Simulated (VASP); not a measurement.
Computed with PBE GGA with spin-orbit coupling, VASP's PBE PAW potentials (set 64) (plane waves; VASP).

The input files of a VASP run:

File KPOINTS:
```
Automatic mesh
0
Gamma
 4 4 4
```

File POSCAR:
```
WO3
1
    3.8344406785     0.0000000000     0.0000000000
    0.0000000000     3.8344406785     0.0000000000
    0.0000000000     0.0000000000     3.8344406785
W O
1 3
Direct
  0.0000000000   0.0000000000   0.0000000000
  0.0000000000   0.0000000000   0.5000000000
  0.5000000000   0.0000000000   0.0000000000
  0.0000000000   0.5000000000   0.0000000000
```

### INCAR
```
SYSTEM = WO3
PREC = Accurate
ENCUT = 500
EDIFF = 1E-6
NELM = 100
ALGO = Normal
LREAL = .FALSE.
LASPH = .TRUE.
ISMEAR = 0
SIGMA = 0.05
GGA = PE
LMAXMIX = 6
LWAVE = .TRUE.
LCHARG = .FALSE.
LSORBIT = .TRUE.
MAGMOM = 0 0 0 0 0 0 0 0 0 0 0 0
GGA_COMPAT = .FALSE.
```

POTCAR, in this order: W_sv O (PBE.64 set). Program: vasp_ncl.

The run wrote:

**OUTCAR**
```
 ion  position               nearest neighbor table
   1  0.000  0.000  0.000-   2 1.92   3 1.92   4 1.92   2 1.92   4 1.92   3 1.92
   2  0.000  0.000  0.500-   1 1.92   1 1.92
   3  0.500  0.000  0.000-   1 1.92   1 1.92
   4  0.000  0.500  0.000-   1 1.92   1 1.92
  LATTYP: Found a simple cubic cell.
 ALAT       =     3.8344406785
 Subroutine PRICEL returns:
 Original cell was already a primitive cell.
 Subroutine GETGRP returns: Found 48 space group operations
The static configuration has the point symmetry O_h .
The dynamic configuration has the point symmetry O_h .
The overall configuration has the point symmetry O_h .
 Subroutine INISYM returns: Found 48 space group operations
 Subroutine IBZKPT returns following result:
 Found     10 irreducible k-points:

 Following reciprocal coordinates:
            Coordinates               Weight
  0.000000  0.000000  0.000000      1.000000
  0.250000  0.000000  0.000000      6.000000
  0.500000  0.000000  0.000000      3.000000
  0.250000  0.250000  0.000000     12.000000
  0.500000  0.250000  0.000000     12.000000
  0.500000  0.500000  0.000000      3.000000
...
```

OSZICAR:
```
       N       E                     dE             d eps       ncg     rms          rms(c)
DAV:   1     0.337654529434E+03    0.33765E+03   -0.17314E+04   840   0.161E+03
DAV:   2    -0.202331336315E+02   -0.35789E+03   -0.34435E+03   968   0.477E+02
DAV:   3    -0.460754704616E+02   -0.25842E+02   -0.25610E+02   952   0.132E+02
DAV:   4    -0.465550345059E+02   -0.47956E+00   -0.47907E+00   912   0.198E+01
DAV:   5    -0.465637969010E+02   -0.87624E-02   -0.87618E-02   896   0.267E+00    0.480E+01
DAV:   6    -0.375043998518E+02    0.90594E+01   -0.45100E+01   912   0.610E+01    0.130E+01
DAV:   7    -0.372857058313E+02    0.21869E+00   -0.55528E+00   864   0.204E+01    0.127E+01
DAV:   8    -0.369820259383E+02    0.30368E+00   -0.14395E+00   848   0.129E+01    0.260E+00
DAV:   9    -0.369350316711E+02    0.46994E-01   -0.16823E-01   896   0.408E+00    0.462E-01
DAV:  10    -0.369351573674E+02   -0.12570E-03   -0.52577E-03   952   0.640E-01    0.261E-01
DAV:  11    -0.369352369084E+02   -0.79541E-04   -0.30235E-03   880   0.429E-01    0.115E-01
DAV:  12    -0.369350221873E+02    0.21472E-03   -0.64751E-04   864   0.187E-01    0.142E-02
DAV:  13    -0.369350264055E+02   -0.42182E-05   -0.28482E-05   992   0.460E-02    0.997E-03
DAV:  14    -0.369350248814E+02    0.15241E-05   -0.66703E-06   832   0.201E-02    0.201E-03
DAV:  15    -0.369350249424E+02   -0.60961E-07   -0.20060E-07   528   0.393E-03
   1 F= -.36935025E+02 E0= -.36935025E+02  d E =-.777195E-07  mag=     0.0000     0.0000    -0.0000
```

File OUTCAR:
```
------------------------ aborting loop because EDIFF is reached ----------------------------------------
  FORCE on cell =-STRESS in cart. coord.  units (eV):
  Direction    XX          YY          ZZ          XY          YZ          ZX
  --------------------------------------------------------------------------------------
  Total        0.1443296      0.1443296      0.1443296     -0.0000000      0.0000000     -0.0000000
  in kB        4.1016631      4.1016631      4.1016631     -0.0000000      0.0000000     -0.0000000
  external PRESSURE =       4.1016631 kB  Pullay stress =       0.0000000 kB
  volume of cell :       56.38
      direct lattice vectors                 reciprocal lattice vectors
     3.834440679  0.000000000  0.000000000     0.260794229  0.000000000  0.000000000
     0.000000000  3.834440679  0.000000000     0.000000000  0.260794229  0.000000000
     0.000000000  0.000000000  3.834440679     0.000000000  0.000000000  0.260794229
  FREE ENERGIE OF THE ION-ELECTRON SYSTEM (eV)
  ---------------------------------------------------
  free  energy   TOTEN  =       -36.9350249424 eV

  energy  without entropy=      -36.9350248647  energy(sigma->0) =      -36.93502490

 Ion:    1  E_soc:     -1.3065744

 Ion:    2  E_soc:     -0.0007550

 Ion:    3  E_soc:     -0.0007550

 Ion:    4  E_soc:     -0.0007550
```
(Selected blocks of OUTCAR.)

The structure comes from a computed database's WO3 entry (Pm-3m); how it stands against other phases isn't given here. It was relaxed first.
